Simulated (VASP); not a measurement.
```
Be2C
1.0
    0.00000     2.16453     2.16453
    2.16453     0.00000     2.16453
    2.16453     2.16453     0.00000
Be C
2 1
Cartesian
  1.08226   1.08226   1.08226
  3.24679   3.24679   3.24679
  0.00000   0.00000   0.00000
```

Computed with PBE GGA, VASP's PBE PAW potentials (set 64) (plane waves; VASP 6.6.1). Numerical set-up: 600 eV cut-off, 8×8×8 Γ-centred mesh, Gaussian smearing of 0.050 eV, potentials Be C.

Each row applies one change to this cell, which was relaxed at other settings and keeps the small stress of the first row; at a fixed cut-off the stress holds a Pulay part, so it need not integrate to ΔE exactly. Stress is in GPa, positive when the cell is compressed; gaps are those on the k-mesh, and 0.00 means metallic.

```
change                                            ΔE (meV/atom)   σxx   σyy   σzz  largest shear component, with its sign (GPa)  gap (eV)
------------------------------------------------  -------------  ----  ----  ----  --------------------------------------------  --------
none                                                        0.0  0.17  0.17  0.17                                          0.00      1.16
isotropic strain of -4.0 %                                  ___   ___   ___   ___                                           ___       ___
shear strain γ_yz = +1.0 %                                  0.4  0.18  0.20  0.20                                         -2.07      1.13
shear strain γ_yz = -2.0 % with the ions relaxed            1.7  0.22  0.30  0.30                                          4.10      1.10
```

Question: Fill in the missing entries.

Answer: 
- isotropic strain of -4.0 %, ΔE (meV/atom): 69.6
- isotropic strain of -4.0 %, σxx: 30.81
- isotropic strain of -4.0 %, σyy: 30.81
- isotropic strain of -4.0 %, σzz: 30.81
- isotropic strain of -4.0 %, largest shear component, with its sign (GPa): 0.00
- isotropic strain of -4.0 %, gap (eV): 1.21

Failed runs are left out, and for metals the shear rows, which the mesh's noise covers.

The compound is Be2C in the antifluorite structure.
